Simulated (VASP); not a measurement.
Here is the system:

```xyz
6
Lattice="3.1556 0.0000 0.0000 0.0000 3.1556 0.0000 0.0000 0.0000 24.4938" Properties=species:S:1:pos:R:3 pbc="T T T"
Mo     1.5778     0.0000     8.3023
Mo     0.0000     1.5778     9.8802
Mo     1.5778     0.0000    11.4580
Mo     0.0000     1.5778    13.0358
Mo     1.5778     0.0000    14.6136
Mo     0.0000     1.5778    16.1914
```

Calculation: r2SCAN meta-GGA, VASP's PBE PAW potentials (set 64) (plane waves; VASP 6.6.1). Numerical set-up: PREC = Normal, EDIFF = 1E-5, 400 eV cut-off, 9×9×1 Γ-centred mesh, first-order Methfessel-Paxton smearing of 0.10 eV, potentials Mo_sv.

Question: The ions are relaxed. What does this cell relax into?

Answer: 
```xyz
6
Lattice="3.1556 0.0000 0.0000 0.0000 3.1556 0.0000 0.0000 0.0000 24.4938" Properties=species:S:1:pos:R:3 pbc="T T T"
Mo     1.5778     0.0000     8.4647
Mo     0.0000     1.5778     9.8282
Mo     1.5778     0.0000    11.5019
Mo     3.1556     1.5778    12.9919
Mo     1.5778     0.0000    14.6656
Mo     3.1556     1.5778    16.0291
```

Question: How much energy does the relaxation gain?

Answer: The energy (σ→0) changes by -66.5 meV/atom, in 12 ionic steps.

The cell is a thin slab with vacuum, built from Mo (bcc): (100) face.
